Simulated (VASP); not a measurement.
Output of a VASP run:

### OUTCAR
```
 ion  position               nearest neighbor table
   1  0.641  0.655  0.991-   4 2.70   5 2.75   4 2.75   4 2.82   4 2.87   3 3.35   3 3.37   3 3.42
                             3 3.44   2 3.68   2 3.71   2 3.71   2 3.73
   2  0.340  0.343  0.991-   4 2.70   5 2.75   5 2.77   5 2.80   5 2.83   3 3.35   3 3.39   3 3.39
                             3 3.44   1 3.68   1 3.71   1 3.71   1 3.73
   3  0.003  0.005  0.011-   5 1.66   4 1.72   2 3.35   1 3.35   1 3.37   2 3.39   2 3.39   1 3.42
                             2 3.44   1 3.44
   4  0.143  0.128  0.003-   3 1.72   2 2.70   1 2.70   1 2.75   1 2.82   1 2.87
   5  0.872  0.869  0.005-   3 1.66   1 2.75   2 2.75   2 2.77   2 2.80   2 2.83
  LATTYP: Found a body centered tetragonal cell.
 ALAT       =     3.9236700000
 C/A-ratio  =     3.2468913033
 Subroutine PRICEL returns:
 Original cell was already a primitive cell.
 Subroutine GETGRP returns: Found  1 space group operations
The static configuration has the point symmetry C_1 .
The dynamic configuration has the point symmetry C_1 .
The overall configuration has the point symmetry C_1 .
 Subroutine INISYM returns: Found  1 space group operations
 Subroutine IBZKPT returns following result:
 Found     63 irreducible k-points:

 Following reciprocal coordinates:
            Coordinates               Weight
  0.000000  0.000000  0.000000      1.000000
  0.200000 -0.000000  0.000000      2.000000
 -0.000000  0.200000  0.000000      2.000000
 -0.000000  0.200000 -0.200000      2.000000
  0.200000 -0.000000 -0.200000      2.000000
  0.400000 -0.000000  0.000000      2.000000
 -0.000000  0.400000  0.000000      2.000000
 -0.000000  0.400000 -0.400000      2.000000
  0.400000 -0.000000 -0.400000      2.000000
  0.200000  0.200000  0.000000      2.000000
 -0.000000  0.400000 -0.200000      2.000000
  0.200000  0.200000 -0.400000      2.000000
  0.400000 -0.000000 -0.200000      2.000000
  0.400000  0.200000  0.000000      2.000000
  0.000000 -0.400000 -0.200000      2.000000
  0.200000  0.400000  0.400000      2.000000
 -0.400000  0.000000 -0.400000      2.000000
 -0.400000 -0.200000 -0.400000      2.000000
  0.000000  0.400000  0.400000      2.000000
 -0.200000 -0.400000 -0.000000      2.000000
  0.400000 -0.000000  0.200000      2.000000
 -0.400000  0.200000  0.000000      2.000000
 -0.000000 -0.200000 -0.200000      2.000000
  0.200000 -0.400000  0.200000      2.000000
 -0.200000 -0.000000  0.400000      2.000000
  0.400000 -0.200000 -0.200000      2.000000
  0.000000  0.200000 -0.400000      2.000000
 -0.200000  0.400000  0.000000      2.000000
  0.200000  0.000000  0.200000      2.000000
 -0.200000  0.200000  0.000000      2.000000
  0.000000  0.000000 -0.200000      2.000000
  0.400000  0.400000  0.000000      2.000000
  0.000000 -0.200000 -0.400000      2.000000
  0.400000  0.400000  0.200000      2.000000
 -0.200000  0.000000 -0.400000      2.000000
 -0.400000  0.400000  0.000000      2.000000
  0.000000  0.000000 -0.400000      2.000000
  0.200000  0.200000  0.200000      2.000000
 -0.200000 -0.400000 -0.200000      2.000000
  0.200000  0.200000  0.400000      2.000000
   k-points           NKPTS =     63   k-points in BZ     NKDIM =     63   number of bands    NBANDS=     25
   number of dos      NEDOS =    301   number of ions     NIONS =      5
   total plane-waves  NPLWV = 110592
   dimension x,y,z NGX =    48 NGY =   48 NGZ =   48
   dimension x,y,z NGXF=    96 NGYF=   96 NGZF=   96
   ions per type =               2   1   2
   PREC   = accura    normal or accurate (medium, high low for compatibility)
   ISTART =      0    job   : 0-new  1-cont  2-samecut
   ICHARG =      2    charge: 1-file 2-atom 10-const
   ISPIN  =      2    spin polarized calculation?
   LNONCOLLINEAR =      F non collinear calculations
   LSORBIT =      F    spin-orbit coupling
   INIWAV =      1    electr: 0-lowe 1-rand  2-diag
   ENCUT  =  400.0 eV  29.40 Ry    5.42 a.u.  11.33 11.33 11.33*2*pi/ulx,y,z
   NELM   =    100;   NELMIN=  2; NELMDL= -5     # of ELM steps
   EDIFF  = 0.1E-05   stopping-criterion for ELM
...
```

OSZICAR:
```
       N       E                     dE             d eps       ncg     rms          rms(c)
DAV:   1     0.326773304107E+03    0.32677E+03   -0.16452E+04  6300   0.127E+03
DAV:   2     0.724333141164E+01   -0.31953E+03   -0.31013E+03  7066   0.379E+02
DAV:   3    -0.302175148986E+02   -0.37461E+02   -0.37059E+02  9146   0.130E+02
DAV:   4    -0.321269637824E+02   -0.19094E+01   -0.19060E+01  9170   0.236E+01
DAV:   5    -0.321924116536E+02   -0.65448E-01   -0.65434E-01  9949   0.418E+00    0.260E+01
DAV:   6    -0.345673660237E+02   -0.23750E+01   -0.13102E+02  8356   0.122E+02    0.410E+01
DAV:   7    -0.244858525226E+02    0.10082E+02   -0.27890E+01  7810   0.747E+01    0.887E+00
DAV:   8    -0.246354964041E+02   -0.14964E+00   -0.65296E+00  9551   0.289E+01    0.651E+00
DAV:   9    -0.245275730585E+02    0.10792E+00   -0.84561E-01  9460   0.107E+01    0.291E+00
DAV:  10    -0.245088817832E+02    0.18691E-01   -0.25950E-01  8943   0.500E+00    0.137E+00
DAV:  11    -0.245053628598E+02    0.35189E-02   -0.34965E-02  7851   0.152E+00    0.587E-01
DAV:  12    -0.245051531944E+02    0.20967E-03   -0.25534E-02  8831   0.141E+00    0.204E-01
DAV:  13    -0.245053510949E+02   -0.19790E-03   -0.26975E-03  7960   0.430E-01    0.140E-01
DAV:  14    -0.245055887758E+02   -0.23768E-03   -0.86897E-04  7725   0.345E-01    0.640E-02
DAV:  15    -0.245057374875E+02   -0.14871E-03   -0.22914E-04  7120   0.955E-02    0.324E-02
DAV:  16    -0.245057705893E+02   -0.33102E-04   -0.39730E-05  7370   0.572E-02    0.142E-02
DAV:  17    -0.245057800000E+02   -0.94106E-05   -0.16493E-05  7192   0.264E-02    0.771E-03
DAV:  18    -0.245057808503E+02   -0.85030E-06   -0.18678E-06  6215   0.132E-02
   1 F= -.24505781E+02 E0= -.24505761E+02  d E =-.395670E-04  mag=     2.0000
```

**OUTCAR**
```
------------------------ aborting loop because EDIFF is reached ----------------------------------------
  FORCE on cell =-STRESS in cart. coord.  units (eV):
  Direction    XX          YY          ZZ          XY          YZ          ZX
  --------------------------------------------------------------------------------------
  Total       -1.4456919     -1.4549005     -2.0584958     -0.0139448     -0.0035021      0.0369233
  in kB      -23.6195246    -23.7699742    -33.6314349     -0.2278283     -0.0572177      0.6032474
  external PRESSURE =     -27.0069779 kB  Pullay stress =       0.0000000 kB
  volume of cell :       98.07
      direct lattice vectors                 reciprocal lattice vectors
    -1.961835000  1.961835000  6.369865000     0.000000000  0.254863431  0.078494599
     1.961835000 -1.961835000  6.369865000     0.254863431  0.000000000  0.078494599
     1.961835000  1.961835000 -6.369865000     0.254863431  0.254863431  0.000000000
 POSITION                                       TOTAL-FORCE (eV/Angst)
 -----------------------------------------------------------------------------------
      1.97128      1.91624      1.94597        -0.027953      0.121717     -0.014678
      1.94935      1.93955     -1.96571         0.043056      0.052933      0.037348
      0.02476      0.01671     -0.01244        -0.161185     -0.029561      1.430158
     -0.02538      0.03616      1.70821         0.116973     -0.101751     -0.858454
      0.00365      0.01502     11.06370         0.029109     -0.043338     -0.594374
 -----------------------------------------------------------------------------------
    total drift:                                0.000095     -0.000156     -0.002704
  FREE ENERGIE OF THE ION-ELECTRON SYSTEM (eV)
  ---------------------------------------------------
  free  energy   TOTEN  =       -24.5057808503 eV

  energy  without entropy=      -24.5057412833  energy(sigma->0) =      -24.50576107

 total charge

# of ion       s       p       d       tot
------------------------------------------
    1        1.960   5.569   0.037   7.566
    2        1.959   5.570   0.037   7.566
    3        0.631   0.617   8.227   9.476
    4        1.588   3.372   0.000   4.960
    5        1.591   3.388   0.000   4.979
--------------------------------------------------
tot          7.729  18.515   8.302  34.547

 magnetization (x)

# of ion       s       p       d       tot
------------------------------------------
    1       -0.000   0.001   0.001   0.002
    2        0.000   0.002   0.001   0.003
    3       -0.006  -0.013   1.225   1.205
    4        0.004   0.318   0.000   0.322
    5        0.004   0.328   0.000   0.332
--------------------------------------------------
tot          0.002   0.636   1.227   1.865
```
(Selected blocks of OUTCAR.)

### POSCAR
```
K2NiO2
1
   -1.9618350000     1.9618350000     6.3698650000
    1.9618350000    -1.9618350000     6.3698650000
    1.9618350000     1.9618350000    -6.3698650000
K Ni O
2 1 2
Direct
  0.6411270000   0.6551560000  -0.0092130000
  0.3400240000   0.3425200000  -0.0088610000
  0.0032810000   0.0053350000   0.0105690000
  0.1433000000   0.1276170000   0.0027470000
  0.8722680000   0.8693720000   0.0047580000
```

**Question.** Reconstruct the remaining input files.

**Answer.** One answer among several that fit: the input of the run itself, PBEsol GGA, plane waves, VASP's PBE PAW potentials (set 64).

### INCAR
```
ISIF = 2
GGA = PS   # PBEsol
ISPIN = 2   # spin-polarised
LWAVE = F
LASPH = T   # aspherical one-centre terms
LORBIT = 11   # lm-projected
LMAXMIX = 4
LREAL = F
ALGO = Normal   # blocked Davidson
SIGMA = 0.05   # width (eV)
SYSTEM = K2NiO2
PREC = Accurate
EDIFF = 1E-6   # SCF stop (eV)
ISMEAR = -1   # Fermi-Dirac
LCHARG = F
NELM = 100   # most electronic steps
ENCUT = 400
```

File KPOINTS:
```
K-points
0
Gamma
 5 5 5
```

POTCAR, in this order: K_sv Ni O (PBE.64 set). Program: vasp_std. The INCAR's line for the spin-polarised start is left out here.

At this cut-off the stress carries a Pulay error, which pulls relaxed volumes low. The run has a spin-polarised start. Other spin orders were not tried in this run.

The structure comes from a computed database's K2NiO2 entry; how it stands against other phases isn't given here. The cell was not relaxed at this level, atoms are displaced from their ideal sites. The k-mesh is coarse (spacing up to 0.45 per Å, 2π included), so the numbers may not be converged in it.
